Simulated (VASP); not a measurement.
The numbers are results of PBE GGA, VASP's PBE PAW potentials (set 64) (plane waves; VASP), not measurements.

VASP ran on this input.

File POSCAR:
```
EuS
4.1961120
  0.0000000000   0.7071067830   0.7071067830
  0.7071067830   0.0000000000   0.7071067830
  0.7071067830   0.7071067830   0.0000000000
Eu S
1 1
Cart
  0.0000000000   0.0000000000   0.0000000000
  0.7071067830   0.7071067830   0.7071067830
```

### INCAR
```
SYSTEM = EuS
PREC = Accurate
ENCUT = 520
EDIFF = 1E-7
NELM = 100
ALGO = Normal
LREAL = .FALSE.
LASPH = .TRUE.
ISMEAR = 0
SIGMA = 0.05
GGA = PE
LMAXMIX = 6
LWAVE = .FALSE.
LCHARG = .FALSE.
ISIF = 2
```

### KPOINTS
```
kpoints
0
Gamma
  8 8 8
```

POTCAR, in this order: Eu_2 S (PBE.64 set). Program: vasp_std.

Output

**OSZICAR**
```
       N       E                     dE             d eps       ncg     rms          rms(c)
DAV:   1     0.667265228280E+02    0.66727E+02   -0.58575E+03   678   0.111E+03
DAV:   2    -0.449929977089E+01   -0.71226E+02   -0.67364E+02   952   0.280E+02
DAV:   3    -0.108026336749E+02   -0.63033E+01   -0.61775E+01  1026   0.635E+01
DAV:   4    -0.109170228661E+02   -0.11439E+00   -0.11375E+00  1025   0.753E+00
DAV:   5    -0.109205174518E+02   -0.34946E-02   -0.34912E-02  1044   0.120E+00    0.128E+01
DAV:   6    -0.106112031130E+02    0.30931E+00   -0.94063E-01  1020   0.565E+00    0.905E+00
DAV:   7    -0.106254688237E+02   -0.14266E-01   -0.16890E-01  1092   0.272E+00    0.324E+00
DAV:   8    -0.106295374607E+02   -0.40686E-02   -0.22191E-02   963   0.102E+00    0.158E-01
DAV:   9    -0.106299080743E+02   -0.37061E-03   -0.81869E-04   870   0.244E-01    0.123E-01
DAV:  10    -0.106302497340E+02   -0.34166E-03   -0.51271E-04   885   0.170E-01    0.803E-02
DAV:  11    -0.106302373286E+02    0.12405E-04   -0.10060E-04  1044   0.592E-02    0.237E-02
DAV:  12    -0.106302378478E+02   -0.51926E-06   -0.42015E-06   966   0.178E-02    0.863E-03
DAV:  13    -0.106302378823E+02   -0.34485E-07   -0.76103E-07  1092   0.575E-03
   1 F= -.10630238E+02 E0= -.10630238E+02  d E =-.596619E-14
```

OUTCAR:
```
------------------------ aborting loop because EDIFF is reached ----------------------------------------
  FORCE on cell =-STRESS in cart. coord.  units (eV):
  Direction    XX          YY          ZZ          XY          YZ          ZX
  --------------------------------------------------------------------------------------
  Total       -0.5221573     -0.5221573     -0.5221573      0.0000000      0.0000000      0.0000000
  in kB      -16.0134793    -16.0134793    -16.0134793      0.0000000      0.0000000      0.0000000
  external PRESSURE =     -16.0134793 kB  Pullay stress =       0.0000000 kB
  volume of cell :       52.24
      direct lattice vectors                 reciprocal lattice vectors
     0.000000000  2.967099257  2.967099257    -0.168514754  0.168514754  0.168514754
     2.967099257  0.000000000  2.967099257     0.168514754 -0.168514754  0.168514754
     2.967099257  2.967099257  0.000000000     0.168514754  0.168514754 -0.168514754
  FREE ENERGIE OF THE ION-ELECTRON SYSTEM (eV)
  ---------------------------------------------------
  free  energy   TOTEN  =       -10.6302378823 eV

  energy  without entropy=      -10.6302378823  energy(sigma->0) =      -10.63023788
```
(Selected blocks of OUTCAR.)

### OUTCAR
```
 val. band max:        1.7638451215   @ k =   0.0000   0.0000   0.0000

 cond. band min:       3.8513721813   @ k =   0.5000   0.5000   0.0000


 Fermi energy:         2.0090228020

 k-point     1 :       0.0000    0.0000    0.0000
  band No.  band energies     occupation
      1     -14.3601      2.00000
      2     -14.3601      2.00000
      3     -14.3601      2.00000
      4      -9.2162      2.00000
      5       1.7638      2.00000
      6       1.7638      2.00000
      7       1.7638      2.00000
      8       5.5354      0.00000
      9       5.8558      0.00000
     10       5.8558      0.00000
     11       5.8558      0.00000

 k-point     2 :       0.1250    0.0000    0.0000
  band No.  band energies     occupation
      1     -14.4350      2.00000
      2     -14.3644      2.00000
      3     -14.3644      2.00000
      4      -9.0755      2.00000
      5       1.1658      2.00000
      6       1.5082      2.00000
      7       1.5082      2.00000
      8       5.8136      0.00000
      9       6.1264      0.00000
     10       6.1264      0.00000
     11       6.3413      0.00000

 k-point     3 :       0.2500    0.0000    0.0000
  band No.  band energies     occupation
      1     -14.6040      2.00000
      2     -14.3747      2.00000
      3     -14.3747      2.00000
      4      -8.7375      2.00000
      5       0.1257      2.00000
      6       1.0145      2.00000
      7       1.0145      2.00000
      8       6.0396      0.00000
      9       6.8654      0.00000
     10       6.8654      0.00000
     11       7.7609      0.00000

 k-point     4 :       0.3750    0.0000    0.0000
  band No.  band energies     occupation
      1     -14.7592      2.00000
      2     -14.3850      2.00000
      3     -14.3850      2.00000
      4      -8.3958      2.00000
      5      -0.6850      2.00000
      6       0.6230      2.00000
      7       0.6230      2.00000
      8       6.6597      0.00000
      9       7.9364      0.00000
...
```

The 4f electrons are frozen in the core of the lanthanide potential, so 4f levels, which can set the real gap, and their magnetism are missing.

The compound is EuS in the rock salt structure. This cell is one point of a volume scan, at 1.03 of the reference volume.
